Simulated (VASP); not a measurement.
Consider the following.

```
VN
1.0
    0.00000     2.06246     2.06246
    2.06246     0.00000     2.06246
    2.06246     2.06246     0.00000
V N
1 1
Direct
  0.99888   0.00299   0.99484
  0.50112   0.49701   0.50516
```

These are PBE GGA, VASP's PBE PAW potentials (set 64) (plane waves; VASP) values and carry that method's errors. Run with 400 eV cut-off, 9×9×9 Γ-centred mesh, Fermi-Dirac smearing of 0.10 eV, potentials V_sv N.

At this cut-off the stress carries a Pulay error, which pulls relaxed volumes low.

Question: Give the stress tensor in GPa (positive for a compressed cell).

Answer: 
```
-6.09  -0.02   0.01
-0.02  -5.80   0.02
 0.01   0.02  -6.10
```
The pressure is its mean diagonal, -6.00 GPa.

The structure comes from a computed database's VN entry; how it stands against other phases isn't given here. The cell was not relaxed at this level, atoms are displaced from their ideal sites. The run is not spin-polarised, so no magnetic state was tried. VASP warned that the highest band is occupied, so more bands are needed.
